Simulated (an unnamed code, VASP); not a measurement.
**Zr33Cu29 (liquid Cu47Zr53 at 1980 K): VASP beside the unnamed code**

Aim: how closely do two programs agree when they are given the same cell, functional and k mesh? The cell is taken from a series of runs on this material, whose earlier steps may have relaxed, scaled, displaced or heated it; both programs get it as it stands.

Main program and level: unnamed code; plane waves, with VASP 6.6.1 beside it; PBE.

## (1) The structure

The cell holds 62 atoms: 29 Cu and 33 Zr. Cell: a = 10.767 Å, b = 10.767 Å, c = 10.767 Å, α = 90.0°, β = 90.0°, γ = 90.0°. As first built, before any earlier steps moved the atoms or strained the cell (in the runner's words): 62 atoms (29 Cu, 33 Zr) placed at random at 6.55 g/cm^3, melted at 2200 K for 10 ps at fixed volume with the Finnis-Sinclair Cu-Zr potential (Mendelev, file CuZr_mm.eam.fs of the LAMMPS distribution). Snapshot at the end of a hold of 10 ps at 1980 K and zero pressure.

## (2) the unnamed code: single point, PBE

The unnamed code runs on its default PAW (the set named soft_2) files.

With cell and atoms fixed, the geometry can't cause a difference; cores, projectors, grids and the points listed under the comparison can.

Contents of input.yaml:

```yaml
crystal:
  lattice:
    - [10.76732, 0.0, 0.0]
    - [0.0, 10.76732, 0.0]
    - [0.0, 0.0, 10.76732]
  atoms:
    - { symbol: Cu, position: [0.72864, 0.22564, 0.71549] }
    - { symbol: Cu, position: [0.55322, 0.15157, 0.51508] }
    - { symbol: Cu, position: [0.76601, 0.391, 0.22673] }
    - { symbol: Cu, position: [0.95436, 0.68602, 0.01243] }
    - { symbol: Cu, position: [0.87645, 0.46324, 0.38929] }
    - { symbol: Cu, position: [0.45063, 0.36674, 0.39154] }
    - { symbol: Cu, position: [0.39213, 0.17539, 0.03952] }
    - { symbol: Cu, position: [0.1513, 0.81761, 0.57544] }
    - { symbol: Cu, position: [0.6814, 0.0066, 0.6602] }
    - { symbol: Cu, position: [0.92246, 0.17661, 0.70239] }
    - { symbol: Cu, position: [0.32807, 0.22427, 0.54187] }
    - { symbol: Cu, position: [0.14371, 0.19491, 0.4] }
    - { symbol: Cu, position: [0.52478, 0.72152, 0.09478] }
    - { symbol: Cu, position: [0.54916, 0.80036, 0.89593] }
    - { symbol: Cu, position: [0.36447, 0.2542, 0.26775] }
    - { symbol: Cu, position: [0.81524, 0.63941, 0.21247] }
    - { symbol: Cu, position: [0.68469, 0.47738, 0.42087] }
    - { symbol: Cu, position: [0.02606, 0.1158, 0.95181] }
    - { symbol: Cu, position: [0.26459, 0.6007, 0.593] }
    - { symbol: Cu, position: [0.10082, 0.95778, 0.36452] }
    - { symbol: Cu, position: [0.52954, 0.89334, 0.47402] }
    - { symbol: Cu, position: [0.17412, 0.63436, 0.14901] }
    - { symbol: Cu, position: [0.63124, 0.63152, 0.74917] }
    - { symbol: Cu, position: [0.46022, 0.5681, 0.42648] }
    - { symbol: Cu, position: [0.30573, 0.95804, 0.7202] }
    - { symbol: Cu, position: [0.59839, 0.74939, 0.3174] }
    - { symbol: Cu, position: [0.38111, 0.29738, 0.81443] }
    - { symbol: Cu, position: [0.26262, 0.99553, 0.15303] }
    - { symbol: Cu, position: [0.83867, 0.72029, 0.78206] }
    - { symbol: Zr, position: [0.8769, 0.90558, 0.52796] }
    - { symbol: Zr, position: [0.09781, 0.60629, 0.83325] }
    - { symbol: Zr, position: [0.37742, 0.504, 0.16121] }
    - { symbol: Zr, position: [0.22757, 0.10034, 0.9009] }
    - { symbol: Zr, position: [0.13171, 0.20467, 0.18996] }
    - { symbol: Zr, position: [0.03558, 0.86964, 0.82724] }
    - { symbol: Zr, position: [0.50043, 0.96466, 0.1082] }
    - { symbol: Zr, position: [0.62894, 0.28954, 0.99545] }
    - { symbol: Zr, position: [0.29414, 0.81159, 0.99345] }
    - { symbol: Zr, position: [0.77587, 0.05922, 0.89858] }
    - { symbol: Zr, position: [0.50843, 0.43814, 0.63698] }
    - { symbol: Zr, position: [0.118, 0.36639, 0.64647] }
    - { symbol: Zr, position: [0.34745, 0.01807, 0.43752] }
    - { symbol: Zr, position: [0.97673, 0.47444, 0.1246] }
    - { symbol: Zr, position: [0.94157, 0.35231, 0.86706] }
    - { symbol: Zr, position: [0.41858, 0.56351, 0.89732] }
    - { symbol: Zr, position: [0.19461, 0.45019, 0.34989] }
    - { symbol: Zr, position: [0.84854, 0.25019, 0.47173] }
    - { symbol: Zr, position: [0.99601, 0.59507, 0.55797] }
    - { symbol: Zr, position: [0.00286, 0.71163, 0.32173] }
    - { symbol: Zr, position: [0.51246, 0.07052, 0.81575] }
    - { symbol: Zr, position: [0.1992, 0.37507, 0.96418] }
    - { symbol: Zr, position: [0.10337, 0.07147, 0.62263] }
    - { symbol: Zr, position: [0.39764, 0.75848, 0.64083] }
    - { symbol: Zr, position: [0.62527, 0.18359, 0.26472] }
    - { symbol: Zr, position: [0.29061, 0.78768, 0.34298] }
    - { symbol: Zr, position: [0.86788, 0.20141, 0.11569] }
    - { symbol: Zr, position: [0.65467, 0.6481, 0.55028] }
    - { symbol: Zr, position: [0.73525, 0.9499, 0.25105] }
    - { symbol: Zr, position: [0.00653, 0.89681, 0.10875] }
    - { symbol: Zr, position: [0.78806, 0.4455, 0.66357] }
    - { symbol: Zr, position: [0.70363, 0.55081, 0.98713] }
    - { symbol: Zr, position: [0.75658, 0.84482, 0.98453] }
kpoints:
  mp_grid: { grid: [2, 2, 2] }
hamiltonian:
  xc: pbe
scf:
  occupations: { method: cold, width: 0.15 }
output:
  forces: true
  stress: true
  populations: intrinsic
  dos:
    method: { smearing: { sigma: 0.1 } }
    de: 0.1
    projected: { site_lists: { Cu: [Cu], Zr: [Zr] } }
  eigenvalues: true
  write_density: true
  write_potential: true
  volumetric_format: npy
```

On the command line:

```sh
$ dft run input.yaml --threads 8 --pin off --max-ram 15872MiB --backend cpu --events-out ev --progress --plain --runs-dir out
```

Numbers of over 12 decimals in the logs are rounded to 6 here.

The program printed:

```text
Engine: dft, x86_64-unknown-linux-gnu
Pseudopotentials: kind: paw
Pseudopotential: Cu, paw, valence charge 19, recommended cutoff 420 eV (normal), Cu.paw
Pseudopotential: Zr, paw, valence charge 12, recommended cutoff 420 eV (normal), Zr.paw
Functional definition: PBE
  parameter kappa = 0.804
  parameter beta = 0.066725
  exchange = pbe_x(kappa = kappa, mu = beta*pi^2/3)
  correlation = pbe_c(beta = beta)
Crystal: 62 atoms, lattice volume = 1248.311 Å³
Basis set: ecut = 420 eV, 24303 PW (Γ), exchange–correlation on 144×144×144 points (8 copies of the dense FFT grid, shifted against one another)
Bands: 569, of which v1, the nominal top of the filled ones, is band 474 counted from 1 (473 counted from 0)
Symmetry: 1 space group operations
Space group: P1 (ITA 1), of the structure as read, at distance tolerance 1.1e-4 Å
k-points: 8
Non-local potential: Cu, projectors of the file, l = 0: 3, l = 1: 2, l = 2: 3, l = 3: 1
Non-local potential: Zr, projectors of the file, l = 0: 3, l = 1: 2, l = 2: 2, l = 3: 2
PAW form: soft (Blöchl's): semilocal exchange-correlation on the pseudo side does not see the compensation charge
PAW one-centre angular grid: Cu, 590 points (default); XC on 64 Gauss nodes
PAW one-centre angular grid: Zr, 590 points (default); XC on 64 Gauss nodes
Initial density: superposition of atomic densities (neutral atoms: chi_scale 0, normalization atom), corrected by the library's trained network
Initial wavefunctions: pseudopotential atomic-orbital guess
Functional: x = pbe(κ = 0.804, μ = 0.219515), c = pbe(β = 0.066725)
SCF iter   1: F=—  HF=-330175.208188 eV  |F-HF|=—  |Δ(HF+E_count)|=         —  Δρ=6.37e-3  dr2=1.80e0  ethr=1.77e-3  ⟨swp⟩=5.1  Hψ=14166  notcnv=0
preconditioner: auto → Kerker (q_TF=auto, 2.606 Å⁻¹)  [metal: Δε(μ)=0.001 eV  Ē_g=4.414 eV  σ=0.150 eV  W_gap=0.01  n_scr=364 (ndim 8)  ℏωp=22.3 eV  f_vac=0.000  D(μ)=65.69/eV (n_scr^D=618)]
SCF iter   2: F=—  HF=-330175.127791 eV  |F-HF|=—  |Δ(HF+E_count)|=   8.04e-2  S|Δr|=    0.00e0  Δρ=3.10e-3  dr2=4.64e-1  ethr=1.90e-4  ⟨swp⟩=1.0  Hψ=5240  notcnv=0
SCF iter   3: F=—  HF=-330175.100709 eV  |F-HF|=—  |Δ(HF+E_count)|=   2.71e-2  S|Δr|=    0.00e0  Δρ=2.07e-3  dr2=5.03e-2  ethr=4.90e-5  ⟨swp⟩=2.0  Hψ=5727  notcnv=0
SCF iter   4: F=—  HF=-330175.093047 eV  |F-HF|=—  |Δ(HF+E_count)|=   7.66e-3  S|Δr|=    0.00e0  Δρ=5.49e-4  dr2=6.53e-3  ethr=5.31e-6  ⟨swp⟩=2.0  Hψ=7781  notcnv=0
SCF iter   5: F=—  HF=-330175.092245 eV  |F-HF|=—  |Δ(HF+E_count)|=   8.01e-4  S|Δr|=    0.00e0  Δρ=1.61e-4  dr2=4.87e-4  ethr=6.90e-7  ⟨swp⟩=2.0  Hψ=5863  notcnv=0
SCF iter   6: F=—  HF=-330175.092090 eV  |F-HF|=—  |Δ(HF+E_count)|=   1.55e-4  S|Δr|=    0.00e0  Δρ=1.35e-4  dr2=1.72e-4  ethr=5.14e-8  ⟨swp⟩=2.0  Hψ=7841  notcnv=0
SCF iter   7: F=—  HF=-330175.092095 eV  |F-HF|=—  |Δ(HF+E_count)|=   5.58e-6  S|Δr|=    0.00e0  Δρ=5.04e-5  dr2=3.47e-5  ethr=1.81e-8  ⟨swp⟩=2.0  Hψ=7832  notcnv=0
SCF iter   8: F=—  HF=-330175.093632 eV  |F-HF|=—  |Δ(HF+E_count)|=   1.54e-3  S|Δr|=    0.00e0  Δρ=1.59e-5  dr2=6.07e-6  ethr=3.67e-9  ⟨swp⟩=2.0  Hψ=7917  notcnv=0
SCF iter   9: F=—  HF=-330175.093632 eV  |F-HF|=—  |Δ(HF+E_count)|=   1.76e-7  S|Δr|=    0.00e0  Δρ=1.23e-5  dr2=1.74e-6  ethr=6.41e-10  ⟨swp⟩=2.0  Hψ=7838  notcnv=0
SCF iter  10: F=—  HF=-330175.093631 eV  |F-HF|=—  |Δ(HF+E_count)|=   2.53e-7  S|Δr|=    0.00e0  Δρ=5.85e-6  dr2=5.49e-7  ethr=1.84e-10  ⟨swp⟩=2.0  Hψ=7831  notcnv=0
SCF iter  11: F=—  HF=-330175.093631 eV  |F-HF|=—  |Δ(HF+E_count)|=   3.41e-8  S|Δr|=    0.00e0  Δρ=2.40e-6  dr2=1.16e-7  ethr=5.80e-11  ⟨swp⟩=2.0  Hψ=7626  notcnv=0
SCF iter  12: F=-330175.093631 eV  HF=-330175.093631 eV  |F-HF|=8.45e-8  |Δ(HF+E_count)|=   3.84e-9  S|Δr|=    0.00e0  Δρ=2.80e-6  dr2=7.73e-8  ethr=1.06e-11  ⟨swp⟩=11.4  Hψ=28468  notcnv=0
SCF 1 converged in 12 iterations: F = -330175.093631 eV  dr2 = 7.73e-8
  greatest PAW one-centre occupation: 1.000 electrons in one spin orbital (limit 2), on the Cu atom at site 1 (counted from 0), in its partial waves of l = 0
SCF converged after 12 iterations
Stability not checked: this state was not tested for a lower state beside it, because cold or Methfessel-Paxton smearing, or corrected tetrahedra, fill the levels in a way that the test cannot read (fill_not_monotonic; see scf.lower_state_search)
Free energy (F): -330175.093631 eV
Harris-Foulkes:  -330175.093631 eV  (|F-HF|=8.45e-8)
Internal energy: -330175.095425 eV  (E = F + TS)
E sigma→0 (E₀):  -330175.094229 eV
Entropy (-TS):   0.001794 eV (0.029 meV/atom)
Fermi energy:    12.818588 eV
Step filling:    the computed levels leave a gap of 0.0004 eV = 0.0 smearing widths at the electron count; against every level under it full and every level over it empty, smearing changes F+E_penalty+E_count by +8.696 meV and its σ→0 estimate by +8.098 meV
--- Per-component energies (eV) ---
  E_band       = -16458.909186
  E_kinetic    = 19629.588750
[...]
k-point 7: bands = [... 470 lower, 12.7373, 12.7731, 12.7967, 12.8133, 12.8420, 12.8973, 12.9192, 12.9590, ... 91 higher]
--- intrinsic populations: 62 sites ---
  site symbol       q [e]
     0     Cu     18.7185
     1     Cu     18.8568
     2     Cu     18.7473
     3     Cu     18.6532
     4     Cu     18.7223
     5     Cu     18.8379
     6     Cu     18.6905
     7     Cu     18.7008
     8     Cu     18.8400
     9     Cu     18.6713
    10     Cu     18.7864
    11     Cu     18.7136
    12     Cu     18.7514
    13     Cu     18.7002
    14     Cu     18.7899
    15     Cu     18.7431
    16     Cu     18.7338
    17     Cu     18.5818
    18     Cu     18.7002
    19     Cu     18.7052
    20     Cu     18.7399
    21     Cu     18.6413
    22     Cu     18.6248
    23     Cu     18.7808
[...]
54     Zr     12.2097
    55     Zr     12.2297
    56     Zr     12.5089
    57     Zr     12.1870
    58     Zr     12.1452
    59     Zr     12.3794
    60     Zr     12.1629
    61     Zr     12.3646
  spilling = -0.000000 (of n_electrons = 947.000000)
```

Wall time 2.6 min (8 threads of Intel Xeon Platinum 8259CL at 2.50GHz (Skylake/Cascade Lake), shared host); peak memory 11 GiB.

In the SCF lines HF is the Harris–Foulkes energy and dr2 the Hartree energy of the density residual, in eV; the loop may stop once dr2 is under the threshold and the program's other checks hold. Hψ counts applications of the Hamiltonian.

## (3) VASP: single point, PBE

The same cell, functional, mesh and smearing now go to VASP, with its own data sets.

Lines of VASP's logs that name or quote its potential files are left out.

Contents of INCAR:

```
SYSTEM = Zr33Cu29
PREC = Accurate
ENCUT = 600
EDIFF = 1E-06
NELM = 120
ISMEAR = 1
SIGMA = 0.15
LREAL = Auto
ALGO = Normal
GGA = PE
NBANDS = 414
LASPH = .TRUE.
LORBIT = 11
LWAVE = .FALSE.
LCHARG = .FALSE.
ISIF = 2
GGA_COMPAT = .FALSE.
```

Contents of POSCAR:

```
Zr33Cu29
1.0
   10.7673200000      0.0000000000      0.0000000000
    0.0000000000     10.7673200000      0.0000000000
    0.0000000000      0.0000000000     10.7673200000
Cu Zr
29 33
Direct
    0.7286400000      0.2256400000      0.7154900000
    0.5532200000      0.1515700000      0.5150800000
    0.7660100000      0.3910000000      0.2267300000
    0.9543600000      0.6860200000      0.0124300000
    0.8764500000      0.4632400000      0.3892900000
    0.4506300000      0.3667400000      0.3915400000
    0.3921300000      0.1753900000      0.0395200000
    0.1513000000      0.8176100000      0.5754400000
    0.6814000000      0.0066000000      0.6602000000
    0.9224600000      0.1766100000      0.7023900000
    0.3280700000      0.2242700000      0.5418700000
    0.1437100000      0.1949100000      0.4000000000
    0.5247800000      0.7215200000      0.0947800000
    0.5491600000      0.8003600000      0.8959300000
    0.3644700000      0.2542000000      0.2677500000
    0.8152400000      0.6394100000      0.2124700000
    0.6846900000      0.4773800000      0.4208700000
    0.0260600000      0.1158000000      0.9518100000
    0.2645900000      0.6007000000      0.5930000000
    0.1008200000      0.9577800000      0.3645200000
    0.5295400000      0.8933400000      0.4740200000
    0.1741200000      0.6343600000      0.1490100000
    0.6312400000      0.6315200000      0.7491700000
    0.4602200000      0.5681000000      0.4264800000
    0.3057300000      0.9580400000      0.7202000000
    0.5983900000      0.7493900000      0.3174000000
    0.3811100000      0.2973800000      0.8144300000
    0.2626200000      0.9955300000      0.1530300000
    0.8386700000      0.7202900000      0.7820600000
    0.8769000000      0.9055800000      0.5279600000
    0.0978100000      0.6062900000      0.8332500000
    0.3774200000      0.5040000000      0.1612100000
    0.2275700000      0.1003400000      0.9009000000
    0.1317100000      0.2046700000      0.1899600000
    0.0355800000      0.8696400000      0.8272400000
    0.5004300000      0.9646600000      0.1082000000
    0.6289400000      0.2895400000      0.9954500000
    0.2941400000      0.8115900000      0.9934500000
    0.7758700000      0.0592200000      0.8985800000
    0.5084300000      0.4381400000      0.6369800000
    0.1180000000      0.3663900000      0.6464700000
    0.3474500000      0.0180700000      0.4375200000
    0.9767300000      0.4744400000      0.1246000000
    0.9415700000      0.3523100000      0.8670600000
    0.4185800000      0.5635100000      0.8973200000
    0.1946100000      0.4501900000      0.3498900000
    0.8485400000      0.2501900000      0.4717300000
    0.9960100000      0.5950700000      0.5579700000
    0.0028600000      0.7116300000      0.3217300000
    0.5124600000      0.0705200000      0.8157500000
    0.1992000000      0.3750700000      0.9641800000
    0.1033700000      0.0714700000      0.6226300000
    0.3976400000      0.7584800000      0.6408300000
    0.6252700000      0.1835900000      0.2647200000
    0.2906100000      0.7876800000      0.3429800000
    0.8678800000      0.2014100000      0.1156900000
    0.6546700000      0.6481000000      0.5502800000
    0.7352500000      0.9499000000      0.2510500000
    0.0065300000      0.8968100000      0.1087500000
    0.7880600000      0.4455000000      0.6635700000
    0.7036300000      0.5508100000      0.9871300000
    0.7565800000      0.8448200000      0.9845300000
```

Contents of KPOINTS:

```
Automatic mesh
0
Gamma
2 2 2
0 0 0
```

PAW data sets: Cu and Zr_sv (PBE family, release 64).

On the command line:

```sh
$ export OMP_NUM_THREADS=3
$ mpirun -np 1 vasp_std
```

The program printed:

```text
[banner, memory and clock lines left out]
running    1 mpi-ranks, on    1 nodes
[...]
Offloading initialized ...    1 GPUs detected
[...]
LDA part: xc-table for (Slater+PW92), standard interpolation
 POSCAR, INCAR and KPOINTS ok, starting setup
[...]
entering main loop
       N       E                     dE             d eps       ncg     rms          rms(c)
DAV:   1     0.125363621971E+05    0.12536E+05   -0.32515E+05  6624   0.244E+03
DAV:   2     0.241362798932E+04   -0.10123E+05   -0.97924E+04  7296   0.707E+02
DAV:   3     0.818734224741E+02   -0.23318E+04   -0.22191E+04  7032   0.342E+02
DAV:   4    -0.318509587708E+03   -0.40038E+03   -0.36316E+03 11010   0.134E+02
[...]
DAV:  23    -0.367463903184E+03    0.25155E-05   -0.23510E-05  8200   0.426E-02    0.107E-02
DAV:  24    -0.367463902202E+03    0.98208E-06   -0.11713E-05  7840   0.231E-02    0.454E-03
DAV:  25    -0.367463902343E+03   -0.14075E-06   -0.43229E-06  5720   0.144E-02
   1 F= -.36746390E+03 E0= -.36746727E+03  d E =0.101103E-01
```

Parts of OUTCAR (step 3):

```text
  Total       -9.1299318     -5.4573031    -21.3945930      1.0174427     16.1283834      3.6176978
  in kB      -11.7180476     -7.0043171    -27.4594447      1.3058632     20.7003915      4.6432279
  external PRESSURE =     -15.3939365 kB  Pullay stress =       0.0000000 kB

 POSITION                                       TOTAL-FORCE (eV/Angst)
 -----------------------------------------------------------------------------------
      7.84550      2.42954      7.70391        -3.108013      0.216652      0.102734
      5.95670      1.63200      5.54603         0.426959      0.238532      0.321425
      8.24787      4.21002      2.44127        -1.325968      0.127809     -1.135930
     10.27590      7.38660      0.13384        -0.368952     -0.151753     -0.175394
      9.43702      4.98785      4.19161         3.649933      1.281721     -0.315931
      4.85208      3.94881      4.21584         2.093515      0.663281      2.213898
      4.22219      1.88848      0.42552         0.735385      1.090164      0.896593
      1.62910      8.80347      6.19595        -0.159284      0.084274     -0.293268
      7.33685      0.07106      7.10858         0.211483     -0.456841     -0.793671
      9.93242      1.90162      7.56286         0.986614     -0.542480      0.041799
      3.53243      2.41479      5.83449         0.104927      1.054268      0.771034
      1.54737      2.09866      4.30693         0.088956     -0.012321      3.068793
      5.65047      7.76884      1.02053        -0.027822     -0.916792      0.973176
      5.91298      8.61773      9.64677        -1.248430      0.307560     -1.635404
[...]
-----------------------------------------------------------------------------------
    total drift:                               -0.012921     -0.004784      0.012392

  FREE ENERGIE OF THE ION-ELECTRON SYSTEM (eV)
  ---------------------------------------------------
  free  energy   TOTEN  =      -367.4639023428 eV

  energy  without entropy=     -367.4740126600  energy(sigma->0) =     -367.46727245

[... 3 further parts left out ...]
[key lines of the parts left out:]
E-fermi :   7.2157
```

The run ends at a pressure of -1.54 GPa, with forces up to 5.4 eV/Å.

## (4) Comparison

Known differences besides the potentials themselves: cold smearing in the unnamed code, first-order Methfessel-Paxton in VASP; the data sets hold 947 valence electrons in the unnamed code (on its default PAW (the set named soft_2) files) and 715 in VASP; the cutoff is 420 eV in the unnamed code and 600 eV in VASP (PREC = Accurate, projectors in real space). Total energies have different zeros and are not compared.

The two programs side by side:

| quantity | unnamed code | VASP | difference |
| --- | --- | --- | --- |
| pressure (GPa) | -1.74 | -1.54 | -0.20 |

Forces on 9 of the 62 atoms, those with the largest forces and the largest differences (eV/Å; atoms numbered as in POSCAR):

| atom | unnamed code x, y, z | VASP x, y, z |
| --- | --- | --- |
| Cu1 | -3.105, 0.218, 0.096 | -3.108, 0.217, 0.103 |
| Cu5 | 3.627, 1.270, -0.312 | 3.650, 1.282, -0.316 |
| Cu6 | 2.098, 0.667, 2.223 | 2.094, 0.663, 2.214 |
| Cu15 | -1.748, -2.681, -2.730 | -1.739, -2.676, -2.728 |
| Cu17 | -2.907, -1.800, -0.639 | -2.906, -1.820, -0.667 |
| Cu23 | -1.126, 0.014, 4.344 | -1.144, 0.014, 4.452 |
| Zr34 | -0.072, -0.155, -2.882 | -0.099, -0.130, -2.942 |
| Zr53 | 1.687, 1.104, 0.936 | 1.742, 1.142, 0.947 |
| Zr57 | 1.537, 4.095, -3.056 | 1.550, 4.113, -3.116 |

The forces differ by 18 meV/Å r.m.s., which is 1.6 % of the r.m.s. force of 1.133 eV/Å (both taken over all components).

## (5) Summary of results

* r.m.s. force difference (single point, PBE): 1.6 % of the r.m.s. force

What this shows: The r.m.s. force difference is 1.6 % of the r.m.s. force (single point, PBE), within the 3 % picked in this series as the mark of a large difference. The data sets hold unlike numbers of valence electrons (947 in the unnamed code and 715 in VASP), so part of the differences may come from the potentials. How closely two codes agree says nothing of how well the functional describes the real material.

[Lines on the potential files, build, host, timing and source positions are cut from VASP's logs without a mark.]

[Logs are printed without paths, hosts, clocks, repeated set-up lines and the standing remarks that a program may print on its own settings, such as how far it seeks lower states.]

[Hosts, paths, dates, database ids (printed as entryN), source tags and the programs' standing remarks are cut or masked in the printed files.]

[VASP runs that did not converge can be left out without a line of their own.]
